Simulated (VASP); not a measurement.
All values below come from r2SCAN meta-GGA, VASP's PBE PAW potentials (set 64) (plane waves; VASP).

Input for VASP

### POSCAR
```
PbSe
1
   -0.0000000000     3.0873891351     3.0873891351
    3.0873891351     0.0000000000     3.0873891351
    3.0873891351     3.0873891351    -0.0000000000
Pb Se
1 1
Direct
  0.0000000000   0.0000000000   0.0000000000
  0.5000000000   0.5000000000   0.5000000000
```

**INCAR**
```
EDIFF = 1E-6
LASPH = .True.   ! aspherical one-centre terms
EDIFFG = -0.01   ! ionic stop
ISMEAR = 0   ! Gaussian
ISIF = 3   ! ions, shape and volume
LMAXMIX = 4   ! l cut-off of mixed one-centre charges
ENCUT = 400   ! plane-wave cut-off (eV)
LCHARG = .False.
NELM = 100
LMIXTAU = .True.
SIGMA = 0.05
SYSTEM = PbSe
METAGGA = R2SCAN
PREC = Accurate
NSW = 60
IBRION = 2   ! conjugate gradients
LWAVE = .False.
ALGO = Normal
LREAL = .False.
```

**KPOINTS**
```
kpoints
0
G
 7 7 7
```

POTCAR, in this order: Pb_d Se (PBE.64 set). Program: vasp_std.

Output of the run:

### OSZICAR
```
       N       E                     dE             d eps       ncg     rms          rms(c)
DAV:   1     0.805636461620E+02    0.80564E+02   -0.87608E+03   568   0.123E+03
DAV:   2    -0.651136246450E+02   -0.14568E+03   -0.14199E+03   596   0.328E+02
DAV:   3    -0.764433565752E+02   -0.11330E+02   -0.11153E+02   722   0.965E+01
DAV:   4    -0.766847545369E+02   -0.24140E+00   -0.24128E+00   604   0.179E+01
DAV:   5    -0.766934650308E+02   -0.87105E-02   -0.87102E-02   744   0.314E+00    0.295E+00
DAV:   6    -0.717186058786E+02    0.49749E+01   -0.26020E+00   674   0.310E+01    0.222E+00
DAV:   7    -0.718282608683E+02   -0.10965E+00   -0.83146E-01   560   0.111E+01    0.122E+00
DAV:   8    -0.718698280562E+02   -0.41567E-01   -0.80151E-01   560   0.614E+00    0.619E-01
DAV:   9    -0.719147929186E+02   -0.44965E-01   -0.10277E-01   572   0.254E+00    0.425E-01
DAV:  10    -0.719058127835E+02    0.89801E-02   -0.46646E-02   596   0.175E+00    0.117E-01
DAV:  11    -0.719321279200E+02   -0.26315E-01   -0.64611E-02   560   0.224E+00    0.981E-02
DAV:  12    -0.719351289917E+02   -0.30011E-02   -0.13570E-03   674   0.336E-01    0.690E-02
DAV:  13    -0.719352612504E+02   -0.13226E-03   -0.46756E-04   638   0.253E-01    0.309E-02
DAV:  14    -0.719385368090E+02   -0.32756E-02   -0.33395E-03   560   0.536E-01    0.158E-02
DAV:  15    -0.719385287676E+02    0.80413E-05   -0.56422E-05   680   0.848E-02    0.114E-02
DAV:  16    -0.719385567593E+02   -0.27992E-04   -0.36823E-05   578   0.868E-02    0.903E-03
DAV:  17    -0.719385576084E+02   -0.84915E-06   -0.12225E-05   712   0.304E-02    0.170E-03
DAV:  18    -0.719385568180E+02    0.79040E-06   -0.30500E-06   560   0.159E-02
   1 F= -.71938557E+02 E0= -.71938557E+02  d E =-.719386E+02
```

OUTCAR:
```
------------------------ aborting loop because EDIFF is reached ----------------------------------------
  FORCE on cell =-STRESS in cart. coord.  units (eV):
  Direction    XX          YY          ZZ          XY          YZ          ZX
  --------------------------------------------------------------------------------------
  Total        0.0100464      0.0100464      0.0100464      0.0000000      0.0000000      0.0000000
  in kB        0.2734742      0.2734742      0.2734742      0.0000000      0.0000000      0.0000000
  external PRESSURE =       0.2734742 kB  Pullay stress =       0.0000000 kB
  volume of cell :       58.86
      direct lattice vectors                 reciprocal lattice vectors
     0.000000000  3.087389135  3.087389135    -0.161949135  0.161949135  0.161949135
     3.087389135  0.000000000  3.087389135     0.161949135 -0.161949135  0.161949135
     3.087389135  3.087389135  0.000000000     0.161949135  0.161949135 -0.161949135
  FREE ENERGIE OF THE ION-ELECTRON SYSTEM (eV)
  ---------------------------------------------------
  free  energy   TOTEN  =       -71.9385568180 eV

  energy  without entropy=      -71.9385568180  energy(sigma->0) =      -71.93855682

 reached required accuracy - stopping structural energy minimisation
```
(Selected blocks of OUTCAR.)

### OUTCAR
```
 val. band max:        4.3895276748   @ k =   0.4286   0.0000   0.0000

 cond. band min:       5.4908763669   @ k =   0.4286   0.0000   0.0000


 Fermi energy:         4.6716907031

 k-point     1 :       0.0000    0.0000    0.0000
  band No.  band energies     occupation
      1     -12.8317      2.00000
      2     -12.8317      2.00000
      3     -12.8317      2.00000
      4     -12.8272      2.00000
      5     -12.8272      2.00000
      6      -9.3294      2.00000
      7      -1.8053      2.00000
      8       2.6888      2.00000
      9       2.6888      2.00000
     10       2.6888      2.00000
     11       9.5726      0.00000
     12       9.5727      0.00000
     13       9.5727      0.00000
     14      11.6082      0.00000

 k-point     2 :       0.1429    0.0000    0.0000
  band No.  band energies     occupation
      1     -12.8327      2.00000
      2     -12.8327      2.00000
      3     -12.8309      2.00000
      4     -12.8250      2.00000
      5     -12.8250      2.00000
      6      -9.1776      2.00000
      7      -2.3177      2.00000
      8       2.7431      2.00000
      9       2.7431      2.00000
     10       3.0566      2.00000
     11       8.3124      0.00000
     12       8.7466      0.00000
     13       8.7467      0.00000
     14      11.3859      0.00000

 k-point     3 :       0.2857    0.0000    0.0000
  band No.  band energies     occupation
      1     -12.8424      2.00000
      2     -12.8424      2.00000
      3     -12.8296      2.00000
      4     -12.8128      2.00000
      5     -12.8128      2.00000
      6      -8.7779      2.00000
      7      -3.3591      2.00000
      8       2.8948      2.00000
      9       2.8948      2.00000
     10       3.7428      2.00000
     11       6.6634      0.00000
     12       7.4885      0.00000
     13       7.4886      0.00000
     14      11.7879      0.00000

 k-point     4 :       0.4286    0.0000    0.0000
  band No.  band energies     occupation
...
```

Unless said otherwise, spin-orbit coupling is left out, though it shifts the bands of the heavy elements here.

The compound is PbSe in the rock salt structure. It was relaxed first. The start is the result of an earlier pass. The band edges printed are those on the 7×7×7 mesh, which misses the L point (0.5 0 0), where PbSe has its direct gap, so the gap read from them is too wide.
